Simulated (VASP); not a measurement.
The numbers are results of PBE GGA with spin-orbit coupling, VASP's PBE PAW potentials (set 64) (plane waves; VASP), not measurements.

Input for VASP

**KPOINTS_OPT**
```
k-points along high-symmetry lines
5
Line-mode
Reciprocal
  0.000000   0.000000   0.000000 ! GAMMA
  0.500000  -0.000000   0.000000 ! M

  0.500000  -0.000000   0.000000 ! M
  0.333333   0.333333   0.000000 ! K

  0.333333   0.333333   0.000000 ! K
  0.000000   0.000000   0.000000 ! GAMMA

  0.000000   0.000000   0.000000 ! GAMMA
  0.000000   0.000000   0.500000 ! A

  0.000000   0.000000   0.500000 ! A
  0.500000  -0.000000   0.500000 ! L

  0.500000  -0.000000   0.500000 ! L
  0.333333   0.333333   0.500000 ! H

  0.333333   0.333333   0.500000 ! H
  0.000000   0.000000   0.500000 ! A

  0.500000  -0.000000   0.500000 ! L
  0.500000  -0.000000   0.000000 ! M

  0.333333   0.333333   0.500000 ! H
  0.333333   0.333333   0.000000 ! K
```

File KPOINTS:
```
Automatic mesh
0
Gamma
9 9 5
0 0 0
```

### INCAR
```
! general
SYSTEM      =  TiS2
PREC        =  Accurate
ENCUT       =  400
LREAL       =  F
LASPH       =  T

! electronic loop
EDIFF       =  1E-6
NELM        =  100
ALGO        =  Normal
LMAXMIX     =  4

! smearing
ISMEAR      =  0
SIGMA       =  0.05

! functional
GGA         =  PE
GGA_COMPAT  =  F

! spin
MAGMOM      =  0 0 0 0 0 0 0 0 0
LSORBIT     =  T

! output
LWAVE       =  F
LCHARG      =  F
```

### POSCAR
```
TiS2
1
    1.7036128782    -2.9507444334     0.0000000000
    1.7036128782     2.9507444334    -0.0000000000
   -0.0000000000     0.0000000000     6.1455735373
Ti S
1 2
Direct
  0.0000000000   0.0000000000   0.0000000000
  0.3333330000   0.6666670000   0.2317725340
  0.6666670000   0.3333330000   0.7682274660
```

POTCAR, in this order: Ti_sv S (PBE.64 set). Program: vasp_ncl.

What VASP printed:

OSZICAR:
```
       N       E                     dE             d eps       ncg     rms          rms(c)
DAV:   1     0.233092853347E+03    0.23309E+03   -0.97262E+03  3224   0.127E+03
DAV:   2     0.740226676574E+01   -0.22569E+03   -0.21599E+03  3472   0.384E+02
DAV:   3    -0.217858499036E+02   -0.29188E+02   -0.28157E+02  5128   0.129E+02
DAV:   4    -0.237196881622E+02   -0.19338E+01   -0.19299E+01  4688   0.288E+01
DAV:   5    -0.238260731968E+02   -0.10639E+00   -0.10638E+00  4512   0.528E+00    0.147E+01
DAV:   6    -0.209551018805E+02    0.28710E+01   -0.20641E+01  4304   0.526E+01    0.108E+01
DAV:   7    -0.202764301882E+02    0.67867E+00   -0.96210E+00  4264   0.350E+01    0.592E+00
DAV:   8    -0.199831434543E+02    0.29329E+00   -0.16431E+00  4072   0.150E+01    0.251E+00
DAV:   9    -0.199782400291E+02    0.49034E-02   -0.14241E-01  4568   0.292E+00    0.147E+00
DAV:  10    -0.199622341405E+02    0.16006E-01   -0.10067E-01  4184   0.351E+00    0.616E-01
DAV:  11    -0.199607383020E+02    0.14958E-02   -0.12113E-02  4448   0.130E+00    0.220E-01
DAV:  12    -0.199604914187E+02    0.24688E-03   -0.58727E-04  4136   0.244E-01    0.110E-01
DAV:  13    -0.199604398260E+02    0.51593E-04   -0.27470E-04  4624   0.139E-01    0.683E-02
DAV:  14    -0.199604440635E+02   -0.42375E-05   -0.67003E-05  3800   0.655E-02    0.332E-02
DAV:  15    -0.199604489596E+02   -0.48960E-05   -0.47297E-06  3976   0.237E-02    0.310E-02
DAV:  16    -0.199604463327E+02    0.26268E-05   -0.83801E-06  4232   0.326E-02    0.111E-02
DAV:  17    -0.199604455796E+02    0.75311E-06   -0.55889E-06  4200   0.213E-02
   1 F= -.19960446E+02 E0= -.19959931E+02  d E =-.102823E-02  mag=     0.0000    -0.0000     0.0000
       N       E                     dE             ncg
```

OUTCAR:
```
------------------------ aborting loop because EDIFF is reached ----------------------------------------
  FORCE on cell =-STRESS in cart. coord.  units (eV):
  Direction    XX          YY          ZZ          XY          YZ          ZX
  --------------------------------------------------------------------------------------
  Total       -0.0041703     -0.0041703      0.0159234      0.0000000      0.0000000      0.0000000
  in kB       -0.1081398     -0.1081398      0.4129068      0.0000000      0.0000000      0.0000000
  external PRESSURE =       0.0655424 kB  Pullay stress =       0.0000000 kB
  volume of cell :       61.79
      direct lattice vectors                 reciprocal lattice vectors
     1.703612878 -2.950744433  0.000000000     0.293493907 -0.169448765  0.000000000
     1.703612878  2.950744433  0.000000000     0.293493907  0.169448765  0.000000000
     0.000000000  0.000000000  6.145573537     0.000000000  0.000000000  0.162718743
  FREE ENERGIE OF THE ION-ELECTRON SYSTEM (eV)
  ---------------------------------------------------
  free  energy   TOTEN  =       -19.9604455796 eV

  energy  without entropy=      -19.9594173533  energy(sigma->0) =      -19.95993147

 Ion:    1  E_soc:     -0.0108168

 Ion:    2  E_soc:     -0.0022909

 Ion:    3  E_soc:     -0.0022909
```
(Selected blocks of OUTCAR.)

Without a dispersion term in the relaxation, distances and binding between the weakly bound layers, chains or molecules are unreliable, and so is what depends on them.

The compound is TiS2 in the 1T layered structure. It was relaxed first, which changed the volume by +8 %.
